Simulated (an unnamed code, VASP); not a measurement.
## Cross-check of Ir (Ir(110)) between VASP and the unnamed code

Wanted: the spread between two codes on one cell, functional and k mesh.

Main program and level: unnamed code; plane waves, with VASP 6.6.1 beside it; single point at PBE, single point at LDA and single point at PBE, spin-orbit coupling.

### 1. Set-up

The cell holds 7 atoms: 7 Ir. Its edges and angles: a = 3.840 Å, b = 2.715 Å, c = 32.146 Å, α = 90.0°, β = 90.0°, γ = 90.0°. Vacuum lies along c.

### 2. The unnamed code: single point, PBE

The unnamed code runs on its default PAW (the set named soft_2) files.

With cell and atoms fixed, the geometry can't cause a difference; cores, projectors, grids and the points listed under the comparison can.

Input file input.yaml:

```yaml
crystal:
  lattice:
    - [3.84, 0.0, 0.0]
    - [0.0, 2.7152900398, 0.0]
    - [0.0, 0.0, 32.1458701193]
  atoms:
    - { symbol: Ir, position: [0.0, 0.0, 0.3732983415] }
    - { symbol: Ir, position: [0.5, 0.5, 0.4155322276] }
    - { symbol: Ir, position: [0.0, 0.0, 0.4577661138] }
    - { symbol: Ir, position: [0.5, 0.5, 0.5] }
    - { symbol: Ir, position: [0.0, 0.0, 0.5422338862] }
    - { symbol: Ir, position: [0.5, 0.5, 0.5844677724] }
    - { symbol: Ir, position: [0.0, 0.0, 0.6267016585] }
hamiltonian:
  xc: pbe
  pseudopotentials: { kind: paw }
kpoints:
  mp_grid: { grid: [7, 9, 1] }
scf:
  occupations: { method: methfessel_paxton, width: 0.1 }
  n_extra_bands: 5
efield:
  axis: 3
  dipole_correction: true
  ramp_width: 0.04
output:
  forces: true
  eigenvalues: true
  write_density: true
  write_potential: true
  elf: true
  volumetric_format: npy
```

Started as:

```
$ dft run input.yaml --threads 4 --pin off --max-ram 9216MiB --backend cpu --events-out ev --progress --plain --runs-dir out
```

Numbers of over 12 decimals in the logs are rounded to 6 here.

The program printed:

```text
scf.n_extra_bands = 5 over 60 filled bands (N_el = 119.0): the run solves 65 bands
Engine: dft, aarch64-unknown-linux-gnu
Pseudopotentials: kind: paw
Pseudopotential: Ir, paw, valence charge 17, recommended cutoff 420 eV (normal), Ir.paw
Functional definition: PBE
  parameter kappa = 0.804
  parameter beta = 0.066725
  exchange = pbe_x(kappa = kappa, mu = beta*pi^2/3)
  correlation = pbe_c(beta = beta)
Crystal: 7 atoms, lattice volume = 335.176 Å³
Basis set: ecut = 420 eV, 6583 PW (Γ), exchange–correlation on 54×40×432 points (8 copies of the dense FFT grid, shifted against one another)
Bands: 65, of which v1, the nominal top of the filled ones, is band 60 counted from 1 (59 counted from 0)
Symmetry: 4 space group operations
k-points: 20 of 63
Non-local potential: Ir, projectors of the file, l = 0: 3, l = 1: 2, l = 2: 2, l = 3: 1
PAW form: soft (Blöchl's): semilocal exchange-correlation on the pseudo side does not see the compensation charge
PAW one-centre angular grid: Ir, 590 points (default); XC on 64 Gauss nodes
Initial density: superposition of atomic densities (neutral atoms: chi_scale 0, normalization atom), corrected by the library's trained network
Initial wavefunctions: pseudopotential atomic-orbital guess
Functional: x = pbe(κ = 0.804, μ = 0.219515), c = pbe(β = 0.066725)
SCF iter   1: F=—  HF=-83543.245133 eV  |F-HF|=—  |Δ(HF+E_count)|=         —  Δρ=8.56e-3  dr2=1.75e0  ethr=1.77e-3  p=0.000 e·Å  D=2.61e-13 V/Å  ΔV_dip=-0.00 eV  dr2_dipole=4.05e-7  V_vac-E_F(+/−)=4.75/4.75 eV  ⟨swp⟩=8.0  Hψ=5902  notcnv=0
efield: sawtooth ramp at fractional position 0.9800 (placed from the atoms, in the widest stretch of the axis that holds none; the zero of the levels goes with the place), width 0.0400; the density the first Hamiltonian is built on has a dipole p = 0.000 e·Å; the dipole correction subtracts the counter field D = 2.61e-13 V/Å, which shifts the + side's vacuum level by -0.00 eV against the − side's; the planar-averaged density in the ramp window peaks in size at 3.0e-6 e/Å³
preconditioner: auto → LDOS  [metal: Δε(μ)=0.020 eV  Ē_g=4.355 eV  σ=0.100 eV  W_gap=0.16  n_scr=56 (ndim 8)  ℏωp=16.1 eV  f_vac=0.644  D(μ)=7.96/eV (n_scr^D=46)  β→1.0]
SCF iter   2: F=—  HF=-83543.212686 eV  |F-HF|=—  |Δ(HF+E_count)|=   3.24e-2  S|Δr|=    0.00e0  Δρ=3.49e-3  dr2=1.31e-1  ethr=1.47e-3  p=-0.000 e·Å  D=-1.27e-6 V/Å  ΔV_dip=0.00 eV  dr2_dipole=2.39e-6  V_vac-E_F(+/−)=5.10/5.10 eV  ⟨swp⟩=1.6  Hψ=1649  notcnv=0
SCF iter   3: F=—  HF=-83543.203891 eV  |F-HF|=—  |Δ(HF+E_count)|=   8.79e-3  S|Δr|=    0.00e0  Δρ=9.39e-4  dr2=1.82e-2  ethr=1.10e-4  p=0.000 e·Å  D=1.05e-6 V/Å  ΔV_dip=-0.00 eV  dr2_dipole=3.47e-7  V_vac-E_F(+/−)=5.02/5.02 eV  ⟨swp⟩=2.6  Hψ=1932  notcnv=0  defer=5
SCF iter   4: F=—  HF=-83543.203249 eV  |F-HF|=—  |Δ(HF+E_count)|=   6.42e-4  S|Δr|=    0.00e0  Δρ=3.51e-4  dr2=1.64e-3  ethr=1.53e-5  p=0.000 e·Å  D=1.78e-6 V/Å  ΔV_dip=-0.00 eV  dr2_dipole=1.16e-9  V_vac-E_F(+/−)=5.05/5.05 eV  ⟨swp⟩=2.1  Hψ=1755  notcnv=0  defer=5
SCF iter   5: F=—  HF=-83543.203160 eV  |F-HF|=—  |Δ(HF+E_count)|=   8.89e-5  S|Δr|=    0.00e0  Δρ=7.65e-5  dr2=2.72e-5  ethr=1.38e-6  p=0.000 e·Å  D=5.51e-7 V/Å  ΔV_dip=-0.00 eV  dr2_dipole=1.80e-10  V_vac-E_F(+/−)=5.06/5.06 eV  ⟨swp⟩=2.2  Hψ=1867  notcnv=0  defer=5
SCF iter   6: F=—  HF=-83543.203256 eV  |F-HF|=—  |Δ(HF+E_count)|=   9.61e-5  S|Δr|=    0.00e0  Δρ=3.01e-5  dr2=2.94e-6  ethr=2.28e-8  p=0.000 e·Å  D=2.13e-8 V/Å  ΔV_dip=-0.00 eV  dr2_dipole=2.37e-10  V_vac-E_F(+/−)=5.06/5.06 eV  ⟨swp⟩=3.2  Hψ=2917  notcnv=0  defer=3
SCF iter   7: F=—  HF=-83543.203257 eV  |F-HF|=—  |Δ(HF+E_count)|=   8.64e-7  S|Δr|=    0.00e0  Δρ=7.15e-6  dr2=4.64e-7  ethr=2.47e-9  p=-0.000 e·Å  D=-3.63e-8 V/Å  ΔV_dip=0.00 eV  dr2_dipole=1.45e-12  V_vac-E_F(+/−)=5.06/5.06 eV  ⟨swp⟩=2.8  Hψ=2566  notcnv=0  defer=3
SCF iter   8: F=-83543.203257 eV  HF=-83543.203257 eV  |F-HF|=2.30e-8  |Δ(HF+E_count)|=   1.78e-7  S|Δr|=    0.00e0  Δρ=3.11e-6  dr2=4.41e-8  ethr=8.40e-11  p=-0.000 e·Å  D=-1.39e-8 V/Å  ΔV_dip=0.00 eV  dr2_dipole=2.94e-14  V_vac-E_F(+/−)=5.06/5.06 eV  ⟨swp⟩=14.9  Hψ=11687  notcnv=0
SCF 1 converged in 8 iterations: F = -83543.203257 eV  dr2 = 4.41e-8
  greatest PAW one-centre occupation: 1.000 electrons in one spin orbital (limit 2), on the Ir atom at site 2 (counted from 0), in its partial waves of l = 0
WARN: The output density's exchange-correlation potential varies sharply where the density is thin. Do not read a vacuum level from v_tot or v_xc, or from such a field of the output density. On a cell that repeats whose density bears no net charge and no dipole along the vacuum's axis use v_es (v_loc + v_h of the components); under efield.dipole_correction with no amplitude use v_es + v_field, which holds any externa [...]
SCF converged after 8 iterations
Stability not checked: this state was not tested for a lower state beside it, because cold or Methfessel-Paxton smearing, or corrected tetrahedra, fill the levels in a way that the test cannot read (fill_not_monotonic; see scf.lower_state_search)
Free energy (F): -83543.203257 eV
Harris-Foulkes:  -83543.203257 eV  (|F-HF|=2.30e-8)
Internal energy: -83543.207372 eV  (E = F + TS)
E sigma→0 (E₀):  -83543.204286 eV
Entropy (-TS):   0.004114 eV (0.588 meV/atom)
Fermi energy:    4.026227 eV
Dipole field:    D = -0.000000 V/Å  (p = -0.000000 e·Å, saw-weighted, corrected)
Work function:   Φ+ = 5.0572 eV   Φ− = 5.0572 eV
Levels:          The Fermi level and band energies are counted from a zero that moves with the ramp; work functions are not
--- Per-component energies (eV) ---
  E_band       = -3119.783354
  E_kinetic    = 4351.694399
  E_local      = -334856.561024  (includes V_loc(G=0)·N_el)
  E_nonlocal   = 511.168674
  E_hartree    = 165294.548900
  E_xc         = -1869.253880
  E_vxc        = -2091.634199  (∫ρ·V_xc dr)
  E_paw        = -64564.097499  (= ΣΔE_a)
  E_vpaw       = -1623.631783  (= ΣTr[D̂ρ^β])
  E_aug_tail   = 0.000385  (compensation charges beyond the density's cutoff)
  E_efield     = 0.000000  (sawtooth field / dipole correction)
  E_vefield    = 0.000000  (∫n·V_field dr)
  E_ewald      = 147589.292673
  E_smearing   = 0.004114  (= −TS)
  E_closure    = -0.000000  (closes the sum)
  Σ components = -83543.203257   (vs F -83543.203257, Δ=0.00e0)
--- Forces (eV/Å), atoms counted from 1 ---
  atom   1  Ir     0.00000000     0.00000000     1.11527222
  atom   2  Ir     0.00000000    -0.00000000    -0.94741126
  atom   3  Ir     0.00000000    -0.00000000    -0.23204522
  atom   4  Ir     0.00000000    -0.00000000    -0.00000047
  atom   5  Ir     0.00000000     0.00000000     0.23204517
  atom   6  Ir     0.00000000     0.00000000     0.94741158
  atom   7  Ir     0.00000000    -0.00000000    -1.11527196
  max |Σ_I F_I| component: 5.11e-8 eV/Å
--- Band table (eV; the first three rows and the last of 20) ---
  k-point 0: bands = [... 56 lower, 3.0572, 3.2200, 3.3604, 3.4862, 4.1458, 4.3023, 4.5566, 4.5782, ... 1 higher]
  k-point 1: bands = [... 56 lower, 3.0766, 3.3783, 3.4700, 3.5217, 4.1075, 4.2258, 4.2826, 4.3545, ... 1 higher]
  k-point 2: bands = [... 56 lower, 3.2116, 3.3536, 3.4804, 3.6279, 3.9374, 4.0358, 4.3865, 4.6608, ... 1 higher]
  k-point 19: bands = [... 56 lower, 4.0582, 4.4476, 4.7228, 4.7613, 4.8362, 4.8594, 5.0723, 5.0893, ... 1 higher]
```

The job ended after 15 s (4 threads of Arm Neoverse V2, shared host; peak memory 0.95 GiB).

### 3. VASP: single point, PBE

The same cell, functional, mesh and smearing now go to VASP, with its own data sets and cutoff.

Lines of VASP's logs that name or quote its potential files are left out.

Input file INCAR:

```
SYSTEM = Ir
PREC = Normal
ENCUT = 350
EDIFF = 1E-06
NELM = 120
ISMEAR = 1
SIGMA = 0.1
LREAL = .FALSE.
ALGO = Normal
GGA = PE
NBANDS = 39
LORBIT = 11
LWAVE = .FALSE.
LCHARG = .FALSE.
KPAR = 4
IDIPOL = 3
LDIPOL = .TRUE.
DIPOL = 0.5 0.5 0.5
LVHAR = .TRUE.
LVACPOTAV = .TRUE.
```

Input file POSCAR:

```
Ir
1.0
    3.8400000000      0.0000000000      0.0000000000
    0.0000000000      2.7152900398      0.0000000000
    0.0000000000      0.0000000000     32.1458701193
Ir
7
Direct
    0.0000000000      0.0000000000      0.3732983415
    0.5000000000      0.5000000000      0.4155322276
    0.0000000000      0.0000000000      0.4577661138
    0.5000000000      0.5000000000      0.5000000000
    0.0000000000      0.0000000000      0.5422338862
    0.5000000000      0.5000000000      0.5844677724
    0.0000000000      0.0000000000      0.6267016585
```

Input file KPOINTS:

```
Automatic mesh
0
Gamma
7 9 1
0 0 0
```

The projector-augmented-wave data sets are Ir (PBE family, release 64).

Started as:

```
$ mpirun -np 4 vasp_std
```

The program printed:

```text
[banner, memory and clock lines left out]
running    4 mpi-ranks, on    1 nodes
 distrk:  each k-point on    1 cores,    4 groups
 distr:  one band on    1 cores,    1 groups

 POSCAR found type information on POSCAR Ir
 POSCAR found :  1 types and       7 ions
 LDA part: xc-table for (Slater+PW92), standard interpolation
 POSCAR, INCAR and KPOINTS ok, starting setup
 FFT: planning ... GRIDC
 FFT: planning ... GRID_SOFT
 FFT: planning ... GRID
 WAVECAR not read
 entering main loop
       N       E                     dE             d eps       ncg     rms          rms(c)
DAV:   1     0.478964474869E+03    0.47896E+03   -0.20172E+04  1568   0.975E+02
DAV:   2    -0.117769169270E+02   -0.49074E+03   -0.45509E+03  1721   0.361E+02
DAV:   3    -0.587454335806E+02   -0.46969E+02   -0.42432E+02  2083   0.988E+01
DAV:   4    -0.617220978142E+02   -0.29767E+01   -0.27553E+01  2142   0.261E+01
DAV:   5    -0.618342905219E+02   -0.11219E+00   -0.10900E+00  2243   0.405E+00    0.349E+01
DAV:   6    -0.595860352591E+02    0.22483E+01   -0.10677E+01  2284   0.263E+01    0.202E+01
DAV:   7    -0.895247601055E+02   -0.29939E+02   -0.11806E+02  2711   0.104E+02    0.452E+01
DAV:   8    -0.676642949244E+02    0.21860E+02   -0.26671E+01  2550   0.432E+01    0.250E+01
DAV:   9    -0.604024473875E+02    0.72618E+01   -0.23364E+01  2481   0.490E+01    0.134E+01
DAV:  10    -0.579894695908E+02    0.24130E+01   -0.83296E+00  2522   0.233E+01    0.262E+00
DAV:  11    -0.580458701289E+02   -0.56401E-01   -0.10826E+00  2244   0.765E+00    0.254E+00
DAV:  12    -0.580055331981E+02    0.40337E-01   -0.14679E-01  2368   0.411E+00    0.178E+00
DAV:  13    -0.580028072545E+02    0.27259E-02   -0.15546E-02  2333   0.101E+00    0.139E+00
DAV:  14    -0.580116659703E+02   -0.88587E-02   -0.20210E-02  2422   0.128E+00    0.128E+00
[...]
DAV:  24    -0.580001359128E+02   -0.10099E-04   -0.92872E-07  1032   0.490E-03    0.854E-03
DAV:  25    -0.580001531772E+02   -0.17264E-04   -0.23274E-06  1165   0.112E-02    0.181E-03
DAV:  26    -0.580001585767E+02   -0.53995E-05   -0.75721E-07  1026   0.512E-03    0.154E-03
DAV:  27    -0.580001620747E+02   -0.34980E-05   -0.18710E-07   843   0.301E-03    0.197E-03
DAV:  28    -0.580001674198E+02   -0.53451E-05   -0.22768E-07   945   0.313E-03    0.161E-03
DAV:  29    -0.580001689984E+02   -0.15787E-05   -0.66620E-08   801   0.175E-03    0.233E-03
DAV:  30    -0.580001703355E+02   -0.13371E-05   -0.47257E-08   850   0.162E-03    0.131E-03
DAV:  31    -0.580001710418E+02   -0.70624E-06   -0.35599E-08   794   0.118E-03
|                                                                             |
|           W    W    AA    RRRRR   N    N  II  N    N   GGGG   !!!           |
|           W    W   A  A   R    R  NN   N  II  NN   N  G    G  !!!           |
|           W    W  A    A  R    R  N N  N  II  N N  N  G       !!!           |
|           W WW W  AAAAAA  RRRRR   N  N N  II  N  N N  G  GGG   !            |
|           WW  WW  A    A  R   R   N   NN  II  N   NN  G    G                |
|           W    W  A    A  R    R  N    N  II  N    N   GGGG   !!!           |
|                                                                             |
|     Did not find any points to average over, which means that no vacuum     |
|     field-free region was found. Please increase the size of  your cell     |
|     in the dimension of the dipole correction to obtain accurate            |
|     workfunction values.                                                    |
|                                                                             |

   1 F= -.58000171E+02 E0= -.58001574E+02  d E =0.420853E-02
```

Hardware: 4 MPI ranks of AMD EPYC 7R43 (Zen 3), shared host.

OUTCAR, selected parts (step 3):

```text
ion  position               nearest neighbor table
   1  0.000  0.000  0.373-   3 2.72   2 2.72   2 2.72   2 2.72   2 2.72
   2  0.500  0.500  0.416-   1 2.72   1 2.72   1 2.72   1 2.72   3 2.72   3 2.72   3 2.72   3 2.72
                             4 2.72
   3  0.000  0.000  0.458-   1 2.72   2 2.72   2 2.72   2 2.72   2 2.72   4 2.72   4 2.72   4 2.72
                             4 2.72   5 2.72
   4  0.500  0.500  0.500-   3 2.72   5 2.72   3 2.72   5 2.72   3 2.72   5 2.72   3 2.72   5 2.72
                             2 2.72   6 2.72
   5  0.000  0.000  0.542-   7 2.72   6 2.72   4 2.72   4 2.72   6 2.72   4 2.72   6 2.72   4 2.72
                             6 2.72   3 2.72
   6  0.500  0.500  0.584-   7 2.72   7 2.72   7 2.72   7 2.72   5 2.72   5 2.72   5 2.72   5 2.72
                             4 2.72
   7  0.000  0.000  0.627-   5 2.72   6 2.72   6 2.72   6 2.72   6 2.72

  LATTYP: Found a simple orthorhombic cell.
 ALAT       =     2.7152900398
 B/A-ratio  =     1.4142135624
 C/A-ratio  =    11.8388347647

 Subroutine GETGRP returns: Found  8 space group operations
 (whereof  8 operations were pure point group operations)

The static configuration has the point symmetry D_2h.

 Found     20 irreducible k-points:

   k-points           NKPTS =     20   k-points in BZ     NKDIM =     20   number of bands    NBANDS=     39

   dimension x,y,z NGX =    18 NGY =   12 NGZ =  150
   dimension x,y,z NGXF=    36 NGYF=   24 NGZF=  300

   ENCUT  =  350.0 eV  25.72 Ry    5.07 a.u.   5.86  4.14 49.04*2*pi/ulx,y,z

   NELECT =      63.0000    total number of electrons

 k-points in reciprocal lattice and weights: Automatic mesh
   0.00000000  0.00000000  0.00000000       0.016
   0.14285714  0.00000000  0.00000000       0.032
   0.28571429  0.00000000  0.00000000       0.032
   0.42857143  0.00000000  0.00000000       0.032
   0.00000000  0.11111111  0.00000000       0.032
   0.14285714  0.11111111  0.00000000       0.063
   0.28571429  0.11111111  0.00000000       0.063
   0.42857143  0.11111111  0.00000000       0.063
   0.00000000  0.22222222  0.00000000       0.032
[...]
0.28571429  0.44444444  0.00000000       0.063
   0.42857143  0.44444444  0.00000000       0.063

 dipolmoment           0.000000      0.000000     -0.000000 electrons x Angstroem

 average (electrostatic) potential at core
       1 -58.7214       2 -59.5525       3 -59.6413       4 -59.5375       5 -59.6413
       6 -59.5525       7 -58.7214

 E-fermi :  -0.5375

 k-point     1 :       0.0000    0.0000    0.0000
  band No.  band energies     occupation
    ...
     28      -1.6383      2.00000
     29      -1.4990      2.00000
     30      -1.3441      2.00000
     31      -1.1979      2.00000
     32      -1.0706      2.00000
     33      -0.4161     -0.07088
     34      -0.2666     -0.00086
     35      -0.0075     -0.00000
     36       0.0058     -0.00000
     37       0.2197     -0.00000
    ...

 k-point     2 :       0.1429    0.0000    0.0000
  band No.  band energies     occupation
    ...
     29      -1.4909      2.00000
     30      -1.3712      2.00000
     31      -0.9836      2.00000
     32      -0.8070      2.00093
     33      -0.6585      2.07084
     34      -0.3820     -0.05028
     35      -0.0370     -0.00000
     36       0.0824     -0.00000
     37       0.1129     -0.00000
     38       0.6253     -0.00000
    ...

 k-point     3 :       0.2857    0.0000    0.0000
  band No.  band energies     occupation
    ...
     29      -1.2437      2.00000
     30      -1.1326      2.00000
     31      -1.0498      2.00000
     32      -0.7871      2.00236
     33      -0.6742      2.06582
     34      -0.2950     -0.00321
     35      -0.1268     -0.00000
     36      -0.0368     -0.00000
     37       0.1557     -0.00000
     38       0.2091     -0.00000
    ...

  Total       -2.0947498     -2.3482300     -3.1132986      0.0000000      0.0000000      0.0000000
  in kB      -10.0131359    -11.2247990    -14.8819118      0.0000000      0.0000000      0.0000000
  external PRESSURE =     -12.0399489 kB  Pullay stress =       0.0000000 kB

  energy-cutoff  :      350.00
  volume of cell :      335.18
      direct lattice vectors                 reciprocal lattice vectors
     3.840000000  0.000000000  0.000000000     0.260416667  0.000000000  0.000000000
     0.000000000  2.715290040  0.000000000     0.000000000  0.368284782  0.000000000
     0.000000000  0.000000000 32.145870119     0.000000000  0.000000000  0.031108195

 POSITION                                       TOTAL-FORCE (eV/Angst)
 -----------------------------------------------------------------------------------
      0.00000      0.00000     12.00000         0.000000      0.000000      1.080296
      1.92000      1.35765     13.35765         0.000000      0.000000     -0.967562
      0.00000      0.00000     14.71529         0.000000      0.000000     -0.233824
      1.92000      1.35765     16.07294         0.000000      0.000000     -0.000000
      0.00000      0.00000     17.43058         0.000000      0.000000      0.233824
      1.92000      1.35765     18.78823         0.000000      0.000000      0.967562
      0.00000      0.00000     20.14587         0.000000      0.000000     -1.080296
 -----------------------------------------------------------------------------------
    total drift:                               -0.000000     -0.000000     -0.000000

  FREE ENERGIE OF THE ION-ELECTRON SYSTEM (eV)
  ---------------------------------------------------
  free  energy   TOTEN  =       -58.0001710418 eV

  energy  without entropy=      -58.0043795749  energy(sigma->0) =      -58.00157389

 vacuum level on the upper side and lower side of the slab         4.522         4.522

 total charge
# of ion       s       p       d       tot
------------------------------------------
    1        0.633   0.432   6.943   8.008
    2        0.666   0.697   6.903   8.266
    3        0.673   0.733   6.967   8.373
    4        0.673   0.726   6.994   8.393
    5        0.673   0.733   6.967   8.373
    6        0.666   0.697   6.903   8.266
    7        0.633   0.432   6.943   8.008
--------------------------------------------------
tot          4.618   4.448  48.621  57.688

[... 3 further parts left out ...]
```

### 4. Differences

Known differences besides the potentials themselves: the data sets hold 119 valence electrons in the unnamed code (default PAW (the set named soft_2) files) and 63 in VASP; the cutoff is 420 eV in the unnamed code and 350 eV in VASP (PREC = Normal); VASP leaves aspherical gradient terms in its spheres out (LASPH is not set), the unnamed code keeps them. Total energies have different zeros and are not compared.

The two programs side by side:

| quantity | unnamed code | VASP | difference |
| --- | --- | --- | --- |
| work function, lower of the two faces (eV) | 5.06 | 5.06 | 0.00 |
| work function, higher of the two faces (eV) | 5.06 | 5.06 | 0.00 |

Forces (eV/Å; atoms numbered as in POSCAR):

| atom | unnamed code x, y, z | VASP x, y, z |
| --- | --- | --- |
| Ir1 | 0.000, 0.000, 1.115 | 0.000, 0.000, 1.080 |
| Ir2 | 0.000, 0.000, -0.947 | 0.000, 0.000, -0.968 |
| Ir3 | 0.000, 0.000, -0.232 | 0.000, 0.000, -0.234 |
| Ir4 | 0.000, 0.000, 0.000 | 0.000, 0.000, 0.000 |
| Ir5 | 0.000, 0.000, 0.232 | 0.000, 0.000, 0.234 |
| Ir6 | 0.000, 0.000, 0.947 | 0.000, 0.000, 0.968 |
| Ir7 | 0.000, 0.000, -1.115 | 0.000, 0.000, -1.080 |

The forces differ by 12 meV/Å r.m.s., which is 2.8 % of the r.m.s. force of 0.45 eV/Å (both taken over all components). VASP's log warns that it found no field-free region in the vacuum, so its work functions are uncertain.

(Part 1 of 2 ends here.)

[Lines on the potential files, build, host, timing and source positions are cut from VASP's logs without a mark.]

[Logs are printed without paths, hosts, clocks, repeated set-up lines and the standing remarks that a program may print on its own settings, such as how far it seeks lower states.]

[Hosts, paths, dates, database ids (printed as entryN), source tags and the programs' standing remarks are cut or masked in the printed files.]
